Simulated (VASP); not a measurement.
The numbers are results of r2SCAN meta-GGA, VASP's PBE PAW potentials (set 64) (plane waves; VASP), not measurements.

VASP input:

File POSCAR:
```
SnS
1.0
  0.0000000000   2.9053050000   2.9053050000
  2.9053050000   0.0000000000   2.9053050000
  2.9053050000   2.9053050000   0.0000000000
Sn S
1 1
Cartesian
  2.9053050000   2.9053050000   2.9053050000
  0.0000000000   0.0000000000   0.0000000000
```

File KPOINTS:
```
Automatic mesh
0
Gamma
7 7 7
0 0 0
```

**INCAR**
```
! general
SYSTEM  = SnS
PREC    = Accurate
ENCUT   = 400
LREAL   = .FALSE.
LASPH   = .TRUE.   ! aspherical one-centre terms

! electronic loop
EDIFF   = 1E-6   ! SCF stop (eV)
NELM    = 100   ! most electronic steps
ALGO    = Normal   ! blocked Davidson
LMAXMIX = 4   ! l cut-off of mixed one-centre charges
LMIXTAU = .TRUE.

! smearing
ISMEAR  = 0   ! Gaussian
SIGMA   = 0.05   ! width (eV)

! functional
METAGGA = R2SCAN

! ions
IBRION  = 2
NSW     = 60   ! most ionic steps
ISIF    = 3   ! ions, shape and volume
EDIFFG  = -0.01

! output
LWAVE   = .FALSE.
LCHARG  = .FALSE.
```

POTCAR, in this order: Sn_d S (PBE.64 set). Program: vasp_std.

The run wrote:

File OUTCAR:
```
 ion  position               nearest neighbor table
   1  0.500  0.500  0.500-   2 2.91   2 2.91   2 2.91   2 2.91   2 2.91   2 2.91
   2  0.000  0.000  0.000-   1 2.91   1 2.91   1 2.91   1 2.91   1 2.91   1 2.91
  LATTYP: Found a face centered cubic cell.
 ALAT       =     5.8106100000
 Subroutine PRICEL returns:
 Original cell was already a primitive cell.
 Subroutine GETGRP returns: Found 48 space group operations
The static configuration has the point symmetry O_h .
The dynamic configuration has the point symmetry O_h .
 Subroutine INISYM returns: Found 48 space group operations
 Subroutine IBZKPT returns following result:
 Found     20 irreducible k-points:

 Following reciprocal coordinates:
            Coordinates               Weight
  0.000000  0.000000  0.000000      1.000000
  0.142857  0.000000  0.000000      8.000000
  0.285714  0.000000  0.000000      8.000000
  0.428571  0.000000  0.000000      8.000000
  0.142857  0.142857  0.000000      6.000000
  0.285714  0.142857  0.000000     24.000000
  0.428571  0.142857  0.000000     24.000000
 -0.428571  0.142857  0.000000     24.000000
 -0.285714  0.142857  0.000000     24.000000
 -0.142857  0.142857  0.000000     12.000000
  0.285714  0.285714  0.000000      6.000000
  0.428571  0.285714  0.000000     24.000000
 -0.428571  0.285714  0.000000     24.000000
 -0.285714  0.285714  0.000000     12.000000
  0.428571  0.428571  0.000000      6.000000
 -0.428571  0.428571  0.000000     12.000000
  0.428571  0.285714  0.142857     24.000000
 -0.428571  0.285714  0.142857     48.000000
 -0.428571  0.428571  0.142857     24.000000
 -0.285714  0.428571  0.142857     24.000000
   k-points           NKPTS =     20   k-points in BZ     NKDIM =     20   number of bands    NBANDS=     14
   number of dos      NEDOS =    301   number of ions     NIONS =      2
   total plane-waves  NPLWV =  21952
   dimension x,y,z NGX =    28 NGY =   28 NGZ =   28
   dimension x,y,z NGXF=    56 NGYF=   56 NGZF=   56
   ions per type =               1   1
   PREC   = accura    normal or accurate (medium, high low for compatibility)
   ISTART =      0    job   : 0-new  1-cont  2-samecut
   ICHARG =      2    charge: 1-file 2-atom 10-const
   ISPIN  =      1    spin polarized calculation?
   LNONCOLLINEAR =      F non collinear calculations
   LSORBIT =      F    spin-orbit coupling
   INIWAV =      1    electr: 0-lowe 1-rand  2-diag
   ENCUT  =  400.0 eV  29.40 Ry    5.42 a.u.   6.70  6.70  6.70*2*pi/ulx,y,z
   NELM   =    100;   NELMIN=  2; NELMDL= -5     # of ELM steps
   EDIFF  = 0.1E-05   stopping-criterion for ELM
   LREAL  =      F    real-space projection
   NLSPLINE    = F    spline interpolate recip. space projectors
   LMAXMIX     =    4 max onsite mixed and CHGCAR
   VOSKOWN=      0    Vosko Wilk Nusair interpolation
   EDIFFG = -.1E-01   stopping-criterion for IOM
   NSW    =     60    number of steps for IOM
   NBLOCK =      1;   KBLOCK =     60    inner block; outer block
   IBRION =      2    ionic relax: 0-MD 1-quasi-New 2-CG
   NFREE  =      1    steps in history (QN), initial steepest desc. (CG)
   ISIF   =      3    stress and relaxation
   ISYM   =      2    0-nonsym 1-usesym 2-fastsym
   TEIN   =    0.0    initial temperature
   TEBEG  =    0.0;   TEEND  =   0.0 temperature during run
   SMASS  =  -3.00    Nose mass-parameter (am)
   PSTRESS=    0.0 pullay stress
   NELECT =      20.0000    total number of electrons
   EFERMI =   0.00;   METHOD = LEGACY
   ISMEAR =     0;   SIGMA  =   0.05  broadening in eV -4-tet -1-fermi 0-gaus
   IALGO  =     38    algorithm
   LDIAG  =      T    sub-space diagonalisation (order eigenvalues)
   IMIX   =      4    mixing-type and parameters
     AMIX     =   0.40;   BMIX     =  1.00
     AMIX_MAG =   1.60;   BMIX_MAG =  1.00
...
```

**OSZICAR**
```
       N       E                     dE             d eps       ncg     rms          rms(c)
DAV:   1     0.904043389186E+02    0.90404E+02   -0.92634E+03   566   0.157E+03
DAV:   2    -0.259240317263E+02   -0.11633E+03   -0.11407E+03   590   0.355E+02
DAV:   3    -0.370802154950E+02   -0.11156E+02   -0.10954E+02   746   0.100E+02
DAV:   4    -0.373356971882E+02   -0.25548E+00   -0.25540E+00   584   0.173E+01
DAV:   5    -0.373430241564E+02   -0.73270E-02   -0.73269E-02   830   0.288E+00    0.611E+00
DAV:   6    -0.334887614319E+02    0.38543E+01   -0.15714E+00   668   0.192E+01    0.498E+00
DAV:   7    -0.333917507115E+02    0.97011E-01   -0.48513E-01   590   0.876E+00    0.170E+00
DAV:   8    -0.334934631819E+02   -0.10171E+00   -0.43152E-01   566   0.710E+00    0.110E+00
DAV:   9    -0.334427786558E+02    0.50685E-01   -0.25109E-01   560   0.486E+00    0.374E-01
DAV:  10    -0.335311359694E+02   -0.88357E-01   -0.47866E-02   572   0.157E+00    0.185E-01
DAV:  11    -0.335362507356E+02   -0.51148E-02   -0.58396E-03   680   0.707E-01    0.888E-02
DAV:  12    -0.335344367690E+02    0.18140E-02   -0.37217E-03   578   0.634E-01    0.702E-02
DAV:  13    -0.335364637228E+02   -0.20270E-02   -0.16116E-03   566   0.431E-01    0.364E-02
DAV:  14    -0.335364213489E+02    0.42374E-04   -0.22972E-04   650   0.146E-01    0.145E-02
DAV:  15    -0.335364416591E+02   -0.20310E-04   -0.44866E-05   578   0.647E-02    0.123E-02
DAV:  16    -0.335364365727E+02    0.50865E-05   -0.16218E-06   592   0.161E-02    0.718E-03
DAV:  17    -0.335364423611E+02   -0.57884E-05   -0.15073E-06   446   0.137E-02    0.563E-03
DAV:  18    -0.335364417855E+02    0.57553E-06   -0.10604E-06   340   0.129E-02
   1 F= -.33536442E+02 E0= -.33536442E+02  d E =-.335364E+02
       N       E                     dE             d eps       ncg     rms          rms(c)
DAV:   1    -0.335372584411E+02   -0.81608E-03   -0.18638E-02   692   0.231E+00    0.174E-01
DAV:   2    -0.335365907274E+02    0.66771E-03   -0.12973E-03   686   0.572E-01    0.723E-02
DAV:   3    -0.335364541827E+02    0.13654E-03   -0.40070E-04   722   0.350E-01    0.155E-02
DAV:   4    -0.335364644690E+02   -0.10286E-04   -0.37106E-05   578   0.714E-02    0.895E-03
DAV:   5    -0.335364623662E+02    0.21028E-05   -0.74470E-06   572   0.339E-02    0.502E-03
DAV:   6    -0.335364642881E+02   -0.19220E-05   -0.10318E-05   572   0.311E-02    0.268E-03
DAV:   7    -0.335364649588E+02   -0.67071E-06   -0.25194E-06   572   0.161E-02
   2 F= -.33536465E+02 E0= -.33536465E+02  d E =-.231733E-04
```

File OUTCAR:
```
------------------------ aborting loop because EDIFF is reached ----------------------------------------
  FORCE on cell =-STRESS in cart. coord.  units (eV):
  Direction    XX          YY          ZZ          XY          YZ          ZX
  --------------------------------------------------------------------------------------
  Total        0.0096182      0.0096182      0.0096182      0.0000000     -0.0000000      0.0000000
  in kB        0.3148952      0.3148952      0.3148952      0.0000000     -0.0000000      0.0000000
  external PRESSURE =       0.3148952 kB  Pullay stress =       0.0000000 kB
  volume of cell :       48.94
      direct lattice vectors                 reciprocal lattice vectors
     0.000000000  2.903149527  2.903149527    -0.172226747  0.172226747  0.172226747
     2.903149527  0.000000000  2.903149527     0.172226747 -0.172226747  0.172226747
     2.903149527  2.903149527 -0.000000000     0.172226747  0.172226747 -0.172226747
 POSITION                                       TOTAL-FORCE (eV/Angst)
 -----------------------------------------------------------------------------------
      2.90315      2.90315      2.90315         0.000000     -0.000000      0.000000
      2.90315      5.80630      2.90315        -0.000000      0.000000     -0.000000
 -----------------------------------------------------------------------------------
    total drift:                                0.000000      0.000000      0.000000
  FREE ENERGIE OF THE ION-ELECTRON SYSTEM (eV)
  ---------------------------------------------------
  free  energy   TOTEN  =       -33.5364649588 eV

  energy  without entropy=      -33.5364649588  energy(sigma->0) =      -33.53646496

 reached required accuracy - stopping structural energy minimisation
```
(Selected blocks of OUTCAR.)

**CONTCAR**
```
SnS
   1.00000000000000
     0.0000000000000000    2.9031495273340195    2.9031495273340195
     2.9031495273340195    0.0000000000000000    2.9031495273340195
     2.9031495273340195    2.9031495273340195   -0.0000000000000000
  Sn              S
     1     1
Direct
     0.5000000000000000    0.5000000000000000    0.5000000000000000
     1.0000000000000000    0.0000000000000000    1.0000000000000000
```

The structure comes from a computed database's SnS entry (Fm-3m); how it stands against other phases isn't given here. This run relaxes it. Symmetry was kept, so distortions that lower it aren't found.
